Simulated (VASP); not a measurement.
These are rev-vdW-DF2, VASP's PBE PAW potentials (set 64) (plane waves; VASP 6.6.1) values and carry that method's errors.

VASP ran on this input.

File KPOINTS:
```
k-points along high-symmetry lines
15
Line-mode
Reciprocal
  0.000000   0.000000   0.000000 ! GAMMA
  0.500000   0.000000   0.500000 ! X

  0.500000   0.000000   0.500000 ! X
  0.625000   0.250000   0.625000 ! U

  0.375000   0.375000   0.750000 ! K
  0.000000   0.000000   0.000000 ! GAMMA

  0.000000   0.000000   0.000000 ! GAMMA
  0.500000   0.500000   0.500000 ! L

  0.500000   0.500000   0.500000 ! L
  0.500000   0.250000   0.750000 ! W

  0.500000   0.250000   0.750000 ! W
  0.500000   0.000000   0.500000 ! X
```

**POSCAR**
```
Li2Se
1
    0.0000000000     2.9884750650     2.9884750650
    2.9884750650     0.0000000000     2.9884750650
    2.9884750650     2.9884750650    -0.0000000000
Li Se
2 1
Direct
  0.2500000000   0.2500000000   0.2500000000
  0.7500000000   0.7500000000   0.7500000000
  1.0000000000   0.0000000000   0.0000000000
```

**INCAR**
```
SYSTEM = Li2Se
PREC = Accurate; ENCUT = 520; LREAL = .FALSE.
LASPH = .TRUE.; ICHARG = 11
EDIFF = 1E-7; NELM = 100; ALGO = Normal
LMAXMIX = 4
ISMEAR = 0; SIGMA = 0.05
GGA = MK; LUSE_VDW = .TRUE.; AGGAC = 0.0
PARAM1 = 0.1234568; PARAM2 = 0.7114; ZAB_VDW = -1.8867
LWAVE = .FALSE.; LCHARG = .FALSE.; LORBIT = 11
```

POTCAR, in this order: Li_sv Se (PBE.64 set). Program: vasp_std. Read from the step before: CHGCAR.

The resulting files:

OSZICAR:
```
       N       E                     dE             d eps       ncg     rms          rms(c)
DAV:   1     0.407905632903E+02    0.40791E+02   -0.57945E+03  1800   0.118E+03
DAV:   2    -0.184505915808E+01   -0.42636E+02   -0.40639E+02  2234   0.188E+02
DAV:   3    -0.744042632997E+01   -0.55954E+01   -0.55781E+01  3226   0.534E+01
DAV:   4    -0.769949636078E+01   -0.25907E+00   -0.25879E+00  2514   0.120E+01
DAV:   5    -0.770467575799E+01   -0.51794E-02   -0.51787E-02  2728   0.160E+00
DAV:   6    -0.770476898191E+01   -0.93224E-04   -0.93220E-04  2578   0.183E-01
DAV:   7    -0.770477135173E+01   -0.23698E-05   -0.23698E-05  2838   0.221E-02
DAV:   8    -0.770477141775E+01   -0.66020E-07   -0.66014E-07  2474   0.275E-03
   1 F= -.77047714E+01 E0= -.77047714E+01  d E =-.333153E-22
```

File OUTCAR:
```
 val. band max:        1.0288428785   @ k =   0.0000   0.0000   0.0000

 cond. band min:       3.9662967736   @ k =   0.5000   0.0000   0.5000



 k-point     1 :       0.0000    0.0000    0.0000
  band No.  band energies     occupation
      1     -43.6179      2.00000
      2     -43.5923      2.00000
      3     -10.4130      2.00000
      4       1.0288      2.00000
      5       1.0288      2.00000
      6       1.0288      2.00000
      7       4.4505      0.00000
      8       6.6596      0.00000
      9       6.6596      0.00000
     10       6.6596      0.00000

 k-point     2 :       0.0357    0.0000    0.0357
  band No.  band energies     occupation
      1     -43.6178      2.00000
      2     -43.5924      2.00000
      3     -10.4074      2.00000
      4       0.9710      2.00000
      5       1.0027      2.00000
      6       1.0027      2.00000
      7       4.5213      0.00000
      8       6.6671      0.00000
      9       6.7049      0.00000
     10       6.7049      0.00000

 k-point     3 :       0.0714    0.0000    0.0714
  band No.  band energies     occupation
      1     -43.6174      2.00000
      2     -43.5927      2.00000
      3     -10.3910      2.00000
      4       0.8133      2.00000
      5       0.9275      2.00000
      6       0.9275      2.00000
      7       4.7126      0.00000
      8       6.6891      0.00000
      9       6.8370      0.00000
     10       6.8371      0.00000

 k-point     4 :       0.1071    0.0000    0.1071
  band No.  band energies     occupation
      1     -43.6169      2.00000
      2     -43.5931      2.00000
      3     -10.3643      2.00000
      4       0.5904      2.00000
      5       0.8122      2.00000
      6       0.8122      2.00000
      7       4.9712      0.00000
      8       6.7246      0.00000
      9       7.0469      0.00000
     10       7.0469      0.00000

 k-point     5 :       0.1429    0.0000    0.1429
  band No.  band energies     occupation
...
```

The density is held fixed in this step, so its total energy and stress have no physical meaning.

The compound is Li2Se in the antifluorite structure. It was relaxed first.
